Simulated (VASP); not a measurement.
# CoIF (2H CoFI monolayer) in VASP: further runs

The runs below take CoIF (2H CoFI monolayer) through single point, with PBE+U.

All numbers are computed with VASP 6.6.1; they aren't measurements. Logs are shortened: lines on timing, memory, paths and dates and some standing lists are left out, and cuts for length are marked.

## (1) The cell of the first run

The cell holds a slab with vacuum, 3 atoms: a = 3.509 Å, b = 3.509 Å, c = 15.900 Å, α = 90.00°, β = 90.00°, γ = 120.00°.

## (2) Single point, PBE+U, collinear spin, ferromagnetic start

Contents of INCAR:

```
PREC = Accurate ; ENCUT = 520
EDIFF = 1E-6 ; ISMEAR = -1
SIGMA = 0.05 ; LREAL = F
LASPH = T ; NELM = 150
ALGO = Normal ; ISIF = 2
LWAVE = F ; LCHARG = T
ISPIN = 2 ; MAGMOM = 3 0 0
LORBIT = 11 ; LMAXMIX = 4
LDAU = T ; LDAUTYPE = 2
LDAUL = 2 -1 -1 ; LDAUU = 3.5 0 0
LDAUJ = 0 0 0 ; LDAUPRINT = 1
GGA = PE ; LELF = T
LVHAR = T ; NBANDS = 22
```

Contents of KPOINTS:

```
regular mesh
0
Gamma
  8 8 1
```

Contents of POSCAR:

```
CoIF
1.0
    3.5086015984      0.0000000000      0.0000000000
   -1.7543007992      3.0385381160      0.0000000000
    0.0000000000      0.0000000000     15.9000000000
Co F I
1 1 1
Direct
    0.0000000000      0.0000000000      0.5286363678
    0.3333333333      0.6666666667      0.5812957669
    0.3333333333      0.6666666667      0.3900678653
```

Potentials or basis: VASP PAW PBE potentials, release 64 (Co, F, I).

Run with:

```sh
> cat potpaw_PBE.64/Co/POTCAR potpaw_PBE.64/F/POTCAR potpaw_PBE.64/I/POTCAR > POTCAR
> mpirun -np 1 vasp_std > vasp.out
```

OUTCAR:

```text
PREC = Accurate
   ENCUT = 520
   EDIFF = 1E-6
   ISMEAR = -1
   LREAL = F
   LASPH = T
   NELM = 150
   ISIF = 2
   ISPIN = 2
   LORBIT = 11
   GGA = PE

 ion  position               nearest neighbor table
   1  0.000  0.000  0.529-   2 2.19   2 2.19   2 2.19   3 2.99   3 2.99   3 2.99
   2  0.333  0.667  0.581-   1 2.19   1 2.19   1 2.19
   3  0.333  0.667  0.390-   1 2.99   1 2.99   1 2.99

  LATTYP: Found a hexagonal cell.
 ALAT       =     3.5086015984
 C/A-ratio  =     4.5317199899

  Lattice vectors:

 A1 = (   3.5086015984,   0.0000000000,   0.0000000000)
 A2 = (  -1.7543007992,   3.0385381160,   0.0000000000)
 A3 = (   0.0000000000,   0.0000000000,  15.9000000000)

Analysis of symmetry for initial positions (statically):
=====================================================================
 Subroutine PRICEL returns:
 Original cell was already a primitive cell.

 Routine SETGRP: Setting up the symmetry group for a
 hexagonal supercell.

 Subroutine GETGRP returns: Found  6 space group operations
 (whereof  6 operations were pure point group operations)
 out of a pool of 24 trial point group operations.

The static configuration has the point symmetry C_3v.

Analysis of symmetry for dynamics (positions and initial velocities):
=====================================================================
 Subroutine PRICEL returns:
 Original cell was already a primitive cell.

 Routine SETGRP: Setting up the symmetry group for a
 hexagonal supercell.

 Subroutine GETGRP returns: Found  6 space group operations
 (whereof  6 operations were pure point group operations)
 out of a pool of 24 trial point group operations.

The dynamic configuration has the point symmetry C_3v.

Analysis of structural, dynamic, and magnetic symmetry:
=====================================================================
 Subroutine PRICEL returns:
 Original cell was already a primitive cell.

 Routine SETGRP: Setting up the symmetry group for a
 hexagonal supercell.

 Subroutine GETGRP returns: Found  6 space group operations
[... 159 lines left out ...]
  o =  0.9596  v = -0.0000 -0.0000  1.0000 -0.0000 -0.0000  0.0000  0.0000  0.0000  0.0000  0.0000      0.0000  0.0000  0.0000  0.0000  0.0000  0.0000  0.0000  0.0000  0.0000  0.0000
  o =  0.9620  v =  0.7812  0.0000  0.0000  0.6243  0.0000  0.0000  0.0000  0.0000  0.0000  0.0000      0.0000  0.0000  0.0000  0.0000  0.0000  0.0000  0.0000  0.0000  0.0000  0.0000
  o =  0.9620  v =  0.0000 -0.6243 -0.0000  0.0000 -0.7812  0.0000  0.0000  0.0000  0.0000  0.0000      0.0000  0.0000  0.0000  0.0000  0.0000  0.0000  0.0000  0.0000  0.0000  0.0000
  o =  0.9697  v = -0.6243  0.0000 -0.0000  0.7812 -0.0000  0.0000  0.0000  0.0000  0.0000  0.0000      0.0000  0.0000  0.0000  0.0000  0.0000  0.0000  0.0000  0.0000  0.0000  0.0000
  o =  0.9697  v =  0.0000  0.7812 -0.0000 -0.0000 -0.6243  0.0000  0.0000  0.0000  0.0000  0.0000      0.0000  0.0000  0.0000  0.0000  0.0000  0.0000  0.0000  0.0000  0.0000  0.0000

 number of electron      23.0000002 magnetization       2.6712373

 Free energy of the ion-electron system (eV)
  ---------------------------------------------------
  ext. energy  EPLUGINS =         0.00000000
  ---------------------------------------------------
  free energy    TOTEN  =       -10.12281717 eV

  energy without entropy =      -10.09613359  energy(sigma->0) =      -10.10947538

 E-fermi :  -1.9782     XC(G=0):  -4.0406

 val. band max:       -2.0083771381   @ k =   0.2500  -0.0000   0.0000
 cond. band min:      -1.9642522072   @ k =   0.5000  -0.0000   0.0000
 fundamental gap:      0.0441249308
 Fermi energy:        -1.9782062765

 spin component 1

 k-point     1 :       0.0000    0.0000    0.0000
  band No.  band energies     occupation
      1     -24.6756      1.00000
      2     -15.6547      1.00000
      3      -7.3669      1.00000
      4      -7.3669      1.00000
      5      -7.2648      1.00000
      6      -5.5087      1.00000
[... 239 lines left out ...]
     21       8.1114      0.00000
     22       8.5283      0.00000
 Fermi energy:        -1.9782062765

 spin component 2

 k-point     1 :       0.0000    0.0000    0.0000
  band No.  band energies     occupation
      1     -24.6109      1.00000
      2     -15.5165      1.00000
      3      -7.0879      1.00000
      4      -6.3231      1.00000
      5      -6.3231      1.00000
      6      -5.1581      1.00000
[... 239 lines left out ...]
     21       8.3267      0.00000
     22       8.6371      0.00000

------------------------ aborting loop because EDIFF is reached ----------------------------------------

  FORCE on cell =-STRESS in cart. coord.  units (eV):
  Direction    XX          YY          ZZ          XY          YZ          ZX
  --------------------------------------------------------------------------------------
  -------------------------------------------------------------------------------------
  Total       -0.7527455     -0.7527455     -0.7065260      0.0000000      0.0000000      0.0000000
  in kB       -7.1148030     -7.1148030     -6.6779457      0.0000000      0.0000000      0.0000000
  external PRESSURE =      -6.9691839 kB  Pullay stress =       0.0000000 kB

 VOLUME and BASIS-vectors are now :
 -----------------------------------------------------------------------------
  energy-cutoff  :      520.00
  volume of cell :      169.51
      direct lattice vectors                 reciprocal lattice vectors
     3.508601598  0.000000000  0.000000000     0.285013836  0.164552815  0.000000000
    -1.754300799  3.038538116  0.000000000     0.000000000  0.329105630  0.000000000
     0.000000000  0.000000000 15.900000000     0.000000000  0.000000000  0.062893082

 POSITION                                       TOTAL-FORCE (eV/Angst)
 -----------------------------------------------------------------------------------
      0.00000      0.00000      8.40532         0.000000      0.000000     -0.346247
     -0.00000      2.02569      9.24260        -0.000000     -0.000000      0.035686
     -0.00000      2.02569      6.20208         0.000000     -0.000000      0.310561
 -----------------------------------------------------------------------------------
    total drift:                               -0.000000     -0.000000     -0.000550

  FREE ENERGIE OF THE ION-ELECTRON SYSTEM (eV)
  ---------------------------------------------------
  free  energy   TOTEN  =       -10.1228171673 eV

  energy  without entropy=      -10.0961335860  energy(sigma->0) =      -10.10947538

 total charge

# of ion       s       p       d       tot
------------------------------------------
    1        0.206   0.183   7.245   7.634
    2        1.736   4.310   0.000   6.046
    3        1.535   2.688   0.029   4.252
--------------------------------------------------
tot          3.477   7.182   7.274  17.932

 magnetization (x)

# of ion       s       p       d       tot
------------------------------------------
    1        0.015   0.011   2.380   2.406
    2        0.004   0.027   0.000   0.031
    3        0.008   0.134   0.001   0.142
--------------------------------------------------
tot          0.026   0.173   2.380   2.579
```

OSZICAR:

```text
N       E                     dE             d eps       ncg     rms          rms(c)
DAV:   1     0.175876741706E+03    0.17588E+03   -0.87757E+03   880   0.837E+02
DAV:   2     0.114229312652E+02   -0.16445E+03   -0.15267E+03  1034   0.200E+02
[... 15 lines left out ...]
DAV:  18    -0.101212156608E+02   -0.45211E-03   -0.52558E-05  1014   0.726E-02    0.175E-02
DAV:  19    -0.101218586985E+02   -0.64304E-03   -0.23320E-05   964   0.272E-02    0.115E-02
DAV:  20    -0.101226565157E+02   -0.79782E-03   -0.71028E-05   984   0.386E-02    0.513E-03
DAV:  21    -0.101227425038E+02   -0.85988E-04   -0.72463E-06  1016   0.136E-02    0.354E-03
DAV:  22    -0.101228003210E+02   -0.57817E-04   -0.54449E-06   936   0.104E-02    0.249E-03
DAV:  23    -0.101228167067E+02   -0.16386E-04   -0.26510E-06   912   0.843E-03    0.303E-03
DAV:  24    -0.101228171673E+02   -0.46064E-06   -0.82415E-07   834   0.675E-03
   1 F= -.10122817E+02 E0= -.10109475E+02  d E =-.266836E-01  mag=     2.6714
```

stdout:

```text
POSCAR found type information on POSCAR CoF I
 POSCAR found :  3 types and       3 ions
 scaLAPACK will be used
 LDA part: xc-table for (Slater+PW92), standard interpolation
 POSCAR, INCAR and KPOINTS ok, starting setup
 FFT: planning ... GRIDC
 FFT: planning ... GRID_SOFT
 FFT: planning ... GRID
 WAVECAR not read
 entering main loop
```

Wall time 93 s (1 thread of Intel Xeon Platinum 8488C (Sapphire Rapids), shared host); peak memory 0.38 GiB.

Results:

* Free energy: -10.1228 eV
* Largest force: 0.346 eV/Å
* Net moment: 2.67 μB per cell
* Site moments: Co +2.41; F +0.03; I +0.14 μB
* Valence electrons inside the program's atomic spheres: Co 7.63; F 6.05; I 4.25

Forces in eV/Å, atoms in the order of the input:
```
Co   0.000  0.000 -0.346
F    0.000  0.000  0.036
I    0.000  0.000  0.311
```

Eigenvalues of the final occupation matrices:
| site | spin | trace | eigenvalues |
| --- | --- | --- | --- |
| site 1 d | 1 | 4.82 | 0.96 0.96 0.96 0.97 0.97 |
| site 1 d | 2 | 2.44 | 0.04 0.04 0.70 0.70 0.95 |

Caveat: spin-orbit coupling is left out, which moves the levels of the heavy elements. The state reached can hang on the start; a lower one may exist.

## (3) Single point, PBE+U, collinear spin, ferromagnetic start

This run uses another cell than the first one, of 56.38 Å³/atom, 0.998 times its volume.

Contents of INCAR:

```
SYSTEM = CoIF
ALGO     = Normal         ! electronic algorithm
EDIFF    = 1E-6           ! SCF threshold, eV
ENCUT    = 520            ! plane-wave cutoff, eV
GGA      = PE             ! functional
ISIF     = 2              ! what is computed and relaxed
ISMEAR   = -1             ! smearing method
ISPIN    = 2              ! spin polarisation
LASPH    = .TRUE.         ! aspherical terms in the spheres
LCHARG   = .FALSE.        ! write CHGCAR
LDAU     = .TRUE.         ! DFT+U
LDAUJ    = 0 0 0        
LDAUL    = 2 -1 -1        ! shell
LDAUPRINT= 1            
LDAUTYPE = 2            
LDAUU    = 3.5 0 0        ! U, eV
LMAXMIX  = 4              ! l up to which the mixer works
LORBIT   = 11             ! projections on sites
LREAL    = .FALSE.        ! projectors in reciprocal space
LWAVE    = .FALSE.        ! write WAVECAR
MAGMOM   = 3 0 0          ! initial moments
NBANDS   = 22             ! bands
NELM     = 150            ! most SCF steps
PREC     = Accurate       ! precision mode
SIGMA    = 0.05           ! smearing width, eV
```

Contents of KPOINTS:

```
k-points
0
G
  8 8 1
  0 0 0
```

Contents of POSCAR:

```
CoIF
1.0
    3.5046269137      0.0000000000      0.0000000000
   -1.7523134568      3.0350959380      0.0000000000
    0.0000000000      0.0000000000     15.9000000000
Co F I
1 1 1
Direct
    0.0000000000      0.0000000000      0.5287778440
    0.3333333333      0.6666666667      0.5812435875
    0.3333333333      0.6666666667      0.3899785686
```

Potentials or basis: VASP PAW PBE potentials, release 64 (Co, F, I).

Run with:

```sh
> cat potpaw_PBE.64/Co/POTCAR potpaw_PBE.64/F/POTCAR potpaw_PBE.64/I/POTCAR > POTCAR
> mpirun -np 1 vasp_std > vasp.out
```

It took 90 s on 1 thread of Intel Xeon Platinum 8488C (Sapphire Rapids), shared host; peak memory 0.38 GiB.

Results (log left out):

* Free energy: -10.1231 eV
* Largest force: 0.358 eV/Å
* Net moment: 2.67 μB per cell
* Site moments: Co +2.40; F +0.03; I +0.14 μB
* Valence electrons inside the program's atomic spheres: Co 7.64; F 6.05; I 4.25

Forces on the atoms (eV/Å):
```
Co   0.000  0.000 -0.358
F    0.000  0.000  0.051
I    0.000  0.000  0.307
```

Levels at points of the mesh, in eV from the Fermi level:
Spin up:
```csv
k point,band 11,band 12,band 13,band 14,band 15,band 16
"(0.00, 0.00, 0.00)",-1.95,0.76,0.76,1.76,4.70,5.57
"(0.50, 0.00, 0.00)",-2.44,-1.41,-0.60,3.11,4.90,6.51
```
Spin down:
```
           k point  band 7  band 8  band 9  band 10  band 11  band 12  band 13  band 14
(0.00, 0.00, 0.00)   -0.95   -0.52   -0.52     1.07     1.07     2.12     3.15     3.15
(0.50, 0.00, 0.00)   -1.91   -1.16   -1.02    -0.16     0.01     2.33     3.25     3.96
```

Eigenvalues of the final occupation matrices:
```tsv
site	spin	trace	eigenvalues
site 1 d	1	4.82	0.96 0.96 0.96 0.97 0.97
site 1 d	2	2.44	0.04 0.04 0.70 0.70 0.95
```

Caveat: spin-orbit coupling is left out, which moves the levels of the heavy elements.
